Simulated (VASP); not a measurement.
These are PBEsol GGA, VASP's PBE PAW potentials (set 64) (plane waves; VASP 6.6.1) values and carry that method's errors.

Input for VASP

### POSCAR
```
TlCl
1
    3.7666397901     0.0000000000     0.0000000000
    0.0000000000     3.7666397901     0.0000000000
    0.0000000000     0.0000000000     3.7666397901
Tl Cl
1 1
Direct
  0.0000000000   0.0000000000   0.0000000000
  0.5000000000   0.5000000000   0.5000000000
```

### INCAR
```
SYSTEM = TlCl
PREC = Accurate; ENCUT = 480; LREAL = .FALSE.
LASPH = .TRUE.
EDIFF = 1E-6; NELM = 100; ALGO = Normal
LMAXMIX = 4
ISMEAR = 0; SIGMA = 0.05
GGA = PS
IBRION = 2; NSW = 60; ISIF = 3
EDIFFG = -0.01
LWAVE = .FALSE.; LCHARG = .FALSE.
```

**KPOINTS**
```
Automatic mesh
0
Gamma
6 6 6
0 0 0
```

POTCAR, in this order: Tl_d Cl (PBE.64 set). Program: vasp_std.

**Question.** What will the output report for the number of irreducible k-points (NKPTS), largest plane-wave count, number of space-group operations, FFT grid (NGX, NGY, NGZ)?

**Answer.** 
| Quantity | Result |
|---|---|
| number of irreducible k-points (NKPTS) | 20 |
| largest plane-wave count | 1328 |
| number of space-group operations | 48 |
| FFT grid (NGX, NGY, NGZ) | 28 × 28 × 28 |

The compound is TlCl in the CsCl type structure. It was relaxed first, which changed the volume by -6 %. The start is the result of an earlier pass.
